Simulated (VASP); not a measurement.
Calculation: PBE GGA, VASP's PBE PAW potentials (set 64) (plane waves; VASP).

VASP input:

File POSCAR:
```
Li2Se
3.060
  0.0000000000   1.0000000000   1.0000000000
  1.0000000000   0.0000000000   1.0000000000
  1.0000000000   1.0000000000   0.0000000000
Li Se
2 1
Cartesian
  0.5000000000   0.5000000000   0.5000000000
  1.5000000000   1.5000000000   1.5000000000
  0.0000000000   0.0000000000   0.0000000000
```

### INCAR
```
SYSTEM=Li2Se
PREC=Accurate; ENCUT=520; LREAL=F
LASPH=T
EDIFF=1E-6; NELM=100; ALGO=All
LMAXMIX=4
ISMEAR=0; SIGMA=0.05
GGA=PE
ISIF=2
LWAVE=F; LCHARG=F
```

**KPOINTS**
```
Regular mesh
0
G
6 6 6
0 0 0
```

POTCAR, in this order: Li_sv Se (PBE.64 set). Program: vasp_std.

What VASP printed:

### OSZICAR
```
       N       E                     dE             d eps       ncg     rms           ort
DAV:   1     0.397743656898E+02    0.39774E+02   -0.56634E+03   160   0.121E+03
DAV:   2    -0.520109392983E+01   -0.44975E+02   -0.43148E+02   160   0.194E+02
DAV:   3    -0.109505617979E+02   -0.57495E+01   -0.57330E+01   160   0.553E+01
DAV:   4    -0.112983145742E+02   -0.34775E+00   -0.34743E+00   160   0.133E+01
DAV:   5    -0.113059020853E+02   -0.75875E-02   -0.75866E-02   160   0.194E+00
SDA:   6    -0.108950483321E+02    0.41085E+00   -0.75866E-02   160   0.765E+00   0.000E+00
CGA:   7    -0.110925236464E+02   -0.19748E+00   -0.19756E+00   160   0.500E-01  -0.193E-03
CGA:   8    -0.111076393638E+02   -0.15116E-01   -0.15101E-01   160   0.265E-01   0.155E-03
CGA:   9    -0.111128646159E+02   -0.52253E-02   -0.52263E-02   160   0.700E-02   0.589E-04
CGA:  10    -0.111149280043E+02   -0.20634E-02   -0.20606E-02   160   0.280E-02   0.354E-04
CGA:  11    -0.111155797316E+02   -0.65173E-03   -0.65152E-03   160   0.873E-03   0.210E-04
CGA:  12    -0.111158592778E+02   -0.27955E-03   -0.27828E-03   160   0.435E-03   0.135E-04
CGA:  13    -0.111160099978E+02   -0.15072E-03   -0.14982E-03   160   0.212E-03   0.841E-05
CGA:  14    -0.111161086616E+02   -0.98664E-04   -0.97293E-04   160   0.133E-03   0.664E-05
CGA:  15    -0.111161585354E+02   -0.49874E-04   -0.49520E-04   160   0.585E-04   0.363E-05
CGA:  16    -0.111161841282E+02   -0.25593E-04   -0.25353E-04   160   0.328E-04   0.161E-05
CGA:  17    -0.111162009852E+02   -0.16857E-04   -0.16728E-04   160   0.229E-04   0.624E-06
CGA:  18    -0.111162140678E+02   -0.13083E-04   -0.12994E-04   160   0.181E-04   0.356E-06
CGA:  19    -0.111162250343E+02   -0.10967E-04   -0.10897E-04   160   0.121E-04   0.267E-06
CGA:  20    -0.111162314334E+02   -0.63991E-05   -0.64180E-05   160   0.675E-05  -0.116E-06
CGA:  21    -0.111162347714E+02   -0.33380E-05   -0.33577E-05   160   0.319E-05  -0.155E-06
CGA:  22    -0.111162363353E+02   -0.15638E-05   -0.15550E-05   160   0.142E-05   0.811E-07
CGA:  23    -0.111162369993E+02   -0.66399E-06   -0.65711E-06   160   0.526E-06   0.131E-06
   1 F= -.11116237E+02 E0= -.11116237E+02  d E =-.789991E-14
```

OUTCAR:
```
------------------------ aborting loop because EDIFF is reached ----------------------------------------
  FORCE on cell =-STRESS in cart. coord.  units (eV):
  Direction    XX          YY          ZZ          XY          YZ          ZX
  --------------------------------------------------------------------------------------
  Total       -0.6142971     -0.6142971     -0.6142971      0.0000000      0.0000000      0.0000000
  in kB      -17.1749228    -17.1749228    -17.1749228      0.0000000      0.0000000      0.0000000
  external PRESSURE =     -17.1749228 kB  Pullay stress =       0.0000000 kB
  volume of cell :       57.31
      direct lattice vectors                 reciprocal lattice vectors
     0.000000000  3.060000000  3.060000000    -0.163398693  0.163398693  0.163398693
     3.060000000  0.000000000  3.060000000     0.163398693 -0.163398693  0.163398693
     3.060000000  3.060000000  0.000000000     0.163398693  0.163398693 -0.163398693
 POSITION                                       TOTAL-FORCE (eV/Angst)
 -----------------------------------------------------------------------------------
      1.53000      1.53000      1.53000        -0.000000     -0.000000     -0.000000
      4.59000      4.59000      4.59000         0.000000      0.000000      0.000000
      0.00000      0.00000      0.00000        -0.000000     -0.000000      0.000000
 -----------------------------------------------------------------------------------
    total drift:                                0.000000     -0.000000      0.000000
  FREE ENERGIE OF THE ION-ELECTRON SYSTEM (eV)
  ---------------------------------------------------
  free  energy   TOTEN  =       -11.1162369993 eV

  energy  without entropy=      -11.1162369993  energy(sigma->0) =      -11.11623700
```
(Selected blocks of OUTCAR.)

The compound is Li2Se in the antifluorite structure. The cell was not relaxed at this level. The run is one of a series of settings (ALGO = All against the base run), some of them coarse on purpose.
